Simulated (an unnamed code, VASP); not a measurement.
# Si5BPC5: VASP beside the unnamed code, part 2 of 2

Wanted: the spread between two codes on one cell, functional and k mesh. The cell is taken from a series of runs on this material, whose earlier steps may have relaxed, scaled, displaced or heated it; both programs get it as it stands.

VASP 6.6.1 and the unnamed code.

So far: The starting structure; VASP: G0W0 gap, HSE06.

**3. The unnamed code: G0W0 gap, HSE06**

Level of this step: the unnamed code beside VASP: G0W0 on Kohn-Sham DFT, plane waves, HSE06 (unnamed code).

The unnamed code runs on its PAW soft_1 files.

The same cell, functional and mesh now go to the unnamed code, which takes its cutoff from its data sets.

input.yaml

```yaml
crystal:
  lattice:
    - [3.1040577841, 0.0, 0.0]
    - [0.0, 4.4176228457, 1.0201e-06]
    - [0.0, 2.1064e-06, 9.314878733]
  atoms:
    - { symbol: B, position: [0.0, -0.0630640916, 0.0879521971] }
    - { symbol: P, position: [0.5, 0.1993212599, 0.0879523913] }
    - { symbol: Si, position: [0.5, 0.5206301293, 0.2680755177] }
    - { symbol: C, position: [0.0, 0.7590498563, 0.2506720883] }
    - { symbol: Si, position: [0.0, 0.0104186421, 0.4199577957] }
    - { symbol: C, position: [0.5, 0.258045131, 0.425786261] }
    - { symbol: Si, position: [0.5, 0.5090538712, 0.5879529891] }
    - { symbol: C, position: [0.0, 0.7584025738, 0.5879516152] }
    - { symbol: Si, position: [0.0, 0.0104173392, 0.7559473757] }
    - { symbol: C, position: [0.5, 0.2580448968, 0.750119737] }
    - { symbol: Si, position: [0.5, 0.5206316804, 0.9078289643] }
    - { symbol: C, position: [0.0, 0.7590487117, 0.9252326099] }
kpoints:
  mp_grid: { grid: [4, 4, 2] }
hamiltonian:
  xc: hse06
  pseudopotentials: { kind: paw, paw: { folder: soft_1 } }
scf:
  occupations: { method: fixed }
gw:
  n_empty_bands: 155
  ecut_chi: 66
  qp_bands: [v4, c4]
  qp_kpoints: band_edges
  screening: { model: contour_deformation }
```

On the command line:

```sh
$ dft run input.yaml --threads 4 --pin off --max-ram 17510MiB --backend cpu --events-out ev --progress --plain --runs-dir out
```

What it wrote:

```text
Warning: the atoms were moved onto the symmetric positions of the space group found under crystal.symmetry.tolerance 1.0e-5 (fractional; no operation is sought that the atoms, as they stand in a round, miss by more than twice it, and no atom is moved by as much as it), and the run uses the moved positions. Before a round's move an operation carried an atom to 1.58e-5 Å from where it should land, the largest such dist [...]
Engine: dft, aarch64-unknown-linux-gnu
Pseudopotentials: kind: paw
Pseudopotential: B, paw, valence charge 3, recommended cutoff 420 eV (normal), soft_1/B.paw
Pseudopotential: P, paw, valence charge 5, recommended cutoff 420 eV (normal), soft_1/P.paw
Pseudopotential: Si, paw, valence charge 4, recommended cutoff 420 eV (normal), soft_1/Si.paw
Pseudopotential: C, paw, valence charge 4, recommended cutoff 420 eV (normal), soft_1/C.paw
Functional definition: HSE06
  parameter a = 0.25
  parameter omega = 0.11/bohr
  exchange = pbe_x - a*pbe_x_sr(omega) + a*exact_x_sr(omega)
  correlation = pbe_c
davidson cushion auto → on  (no smearing: the cushion is to keep the highest requested band from converging to the state above it; pin scf.eigensolver.cushion to override)
Crystal: 12 atoms, lattice volume = 127.731 Å³
Basis set: ecut = 420 eV, 2479 PW (Γ)
Bands: 36, of which v1, the nominal top of the filled ones, is band 24 counted from 1 (23 counted from 0)
Symmetry: 4 space group operations
Space group: Pmm2 (ITA 25), of the structure as read, at distance tolerance 5.0e-5 Å
k-points: 18 of 32 (time reversal used)
Non-local potential: B, projectors of the file, l = 0: 2, l = 1: 2, l = 2: 1
[...]
E_exx        = -89.290416  (= α·E_x^exact, valence–valence)
  E_paw        = -3726.247253  (= ΣΔE_a)
  E_vpaw       = -56.635075  (= ΣTr[D̂ρ^β])
  E_aug_tail   = 0.000274  (compensation charges beyond the density's cutoff)
  E_ewald      = -1701.628919
  E_core_change = -0.469882  (= ΣΔE_core)
  E_smearing   = -0.000000  (= −TS)
  E_closure    = -0.000000  (closes the sum)
  Σ components = -5350.624409   (vs F -5350.624409, Δ=0.00e0)
--- Band table (eV; the first three rows and the last of 18) ---
  k-point 0: bands = [... 20 lower, 8.2837, 8.9224, 9.0530, 9.4897, 10.9659, 13.2858, 13.3370, 13.7400, ... 4 higher]
  k-point 1: bands = [... 20 lower, 7.7476, 8.4256, 8.5614, 9.5150, 11.8583, 12.2664, 14.5645, 15.2690, ... 4 higher]
  k-point 2: bands = [... 20 lower, 7.7538, 8.0771, 8.2719, 8.9785, 11.6379, 13.7704, 13.8551, 14.3153, ... 4 higher]
  k-point 17: bands = [... 20 lower, 6.7075, 6.9229, 7.0390, 7.4956, 14.2939, 14.5493, 14.7373, 14.8844, ... 4 higher]
  guard bands above this table: 4 of the run's 36 bands. The solve was not asked for them (output.publish_guard_bands: true or output.eigenvalues: true publishes all)
--- G₀W₀: contour deformation, 6 samples at zero and on the imaginary axis and 1 off it, 32 q-points, 155 empty bands' worth ---
  eigenvalues of the whole cell's RPA ε∞ on this k-mesh (on a slab, of 1 + 4πα/V) = 6.1659, 6.2996, 7.0216; static W/v taken at q = 0 is 0.151382
  gw.qp_kpoints: band_edges: 9 of 18 stored k-points solved, in 1 pass; an edge of the gap read off the rows below is read off those points alone
    valence top: of the k-points left out ik 2 came nearest to being solved in a further pass, in band 24 (counted from 1, as in the quasiparticle table): it holds the edge there only if its correction is more favourable than any solved in that band by at least 0.505 eV; those differ by 0.221 eV
    conduction bottom: of the k-points left out ik 2 came nearest to being solved in a further pass, in band 25 (counted from 1, as in the quasiparticle table): it holds the edge there only if its correction is more favourable than any solved in that band by at least 0.975 eV; those differ by 0.142 eV
    ik  band        ε_KS         Σx   Σc(E_QP)       V_xc       Z   E_QP_lin       E_QP  E_QP is
     0    21      8.2837   -18.4295     2.5730   -16.2332  0.8124     8.6596     8.6604  root
     0    22      8.9224   -17.9566     2.2447   -16.0671  0.8155     9.2770     9.2777  root
     0    23      9.0530   -17.8624     2.1837   -16.0414  0.8160     9.4150     9.4157  root
     0    24      9.4897   -17.7471     2.0696   -15.9710  0.8158     9.7827     9.7831  root
     0    25     10.9659    -6.9384    -3.7314   -11.0161  0.8338    11.3128    11.3122  root
     0    26     13.2858    -6.9289    -4.1546   -11.4818  0.8276    13.6852    13.6842  root
     0    27     13.3370    -7.1740    -4.0358   -11.6128  0.8302    13.7409    13.7399  root
     0    28     13.7400    -7.0310    -4.1149   -11.5701  0.8310    14.1653    14.1642  root
     1    21      7.7476   -17.9816     2.4501   -15.8486  0.8110     8.0641     8.0647  root
     1    22      8.4256   -18.4642     2.5666   -16.2930  0.8127     8.8201     8.8210  root
     1    23      8.5614   -17.5500     2.1604   -15.6793  0.8144     8.8507     8.8512  root
     1    24      9.5150   -17.7850     2.0743   -16.0107  0.8159     9.8145     9.8150  root
     1    25     11.8583    -7.0383    -3.8797   -11.3000  0.8314    12.2411    12.2403  root
     1    26     12.2664    -7.0915    -3.9325   -11.4058  0.8301    12.6491    12.6482  root
     1    27     14.5645    -7.2377    -4.2212   -11.8988  0.8205    15.0059    15.0045  root
     1    28     15.2690    -7.5352    -4.3610   -12.3636  0.8208    15.7381    15.7364  root
     3    21      7.7988   -18.3919     2.6618   -16.0809  0.8103     8.1488     8.1496  root
     3    22      8.3471   -17.9693     2.3226   -15.9742  0.8137     8.6739     8.6745  root
     3    23      8.6686   -17.9248     2.2501   -16.0215  0.8139     9.0148     9.0154  root
     3    24      8.9648   -17.6062     2.1284   -15.7287  0.8137     9.2154     9.2158  root
     3    25     12.5235    -6.9360    -4.0138   -11.3330  0.8299    12.9076    12.9068  root
     3    26     12.7990    -7.1542    -4.0168   -11.5652  0.8281    13.1942    13.1932  root
     3    27     14.8011    -7.3722    -4.2681   -12.0971  0.8186    15.2595    15.2580  root
     3    28     15.2478    -8.3835    -4.3314   -13.2202  0.8182    15.7551    15.7531  root
[...]
16    21      7.1606   -18.3051     2.6978   -15.9624  0.8072     7.5148     7.5157  root
    16    22      7.4428   -18.3056     2.5356   -16.0747  0.8097     7.7469     7.7475  root
    16    23      7.8588   -18.1100     2.4979   -15.9464  0.8098     8.1923     8.1931  root
    16    24      8.0440   -18.1644     2.4153   -16.0232  0.8116     8.3176     8.3180  root
    16    25     14.0611    -8.3149    -4.0944   -12.8975  0.8201    14.5509    14.5493  root
    16    26     14.1629    -7.2987    -4.1129   -11.8802  0.8206    14.6330    14.6315  root
    16    27     14.7772    -7.5289    -4.1836   -12.2111  0.8202    15.2776    15.2758  root
    16    28     15.0335    -8.0208    -4.3114   -12.7974  0.8193    15.5003    15.4987  root
```

Elapsed: 3 min, on 4 threads of Arm Neoverse V1, shared host; peak memory 3.4 GiB.

**4. Comparison**

Known differences besides the potentials themselves: exact exchange at q = 0 is treated differently, which shows on coarse meshes; VASP keeps PBE cores, the unnamed code makes them for the functional; fixed occupations in the unnamed code, narrow Gaussian smearing in VASP; the cutoff is 420 eV in the unnamed code and 440 eV in VASP; the unnamed code integrates over frequency by contour deformation, VASP on a grid of NOMEGA points; the unnamed code's G0W0 levels solve the quasiparticle equation, VASP's are linearised. Total energies have different zeros and are not compared.

Both answers:

```tsv
quantity	unnamed code	VASP	difference
G0W0 gap on the mesh (eV)	1.19	1.17	+0.02
Kohn-Sham gap under it (eV)	1.14	1.17	-0.02
```

**5. Outcome**

| Item | Value |
| --- | --- |
| difference in G0W0 gap on the mesh (G0W0 gap, HSE06) | 0.024 eV |

**Reading.** The difference in G0W0 gap on the mesh is 0.024 eV (G0W0 gap, HSE06). How closely two codes agree says nothing of how well the functional describes the real material.

[Lines on the potential files, build, host, timing and source positions are cut from VASP's logs without a mark.]

[Logs are printed without paths, hosts, clocks, repeated set-up lines and the standing remarks that a program may print on its own settings, such as how far it seeks lower states.]

[Hosts, paths, dates, database ids (printed as entryN), source tags and the programs' standing remarks are cut or masked in the printed files.]

[VASP runs that did not converge can be left out without a line of their own.]
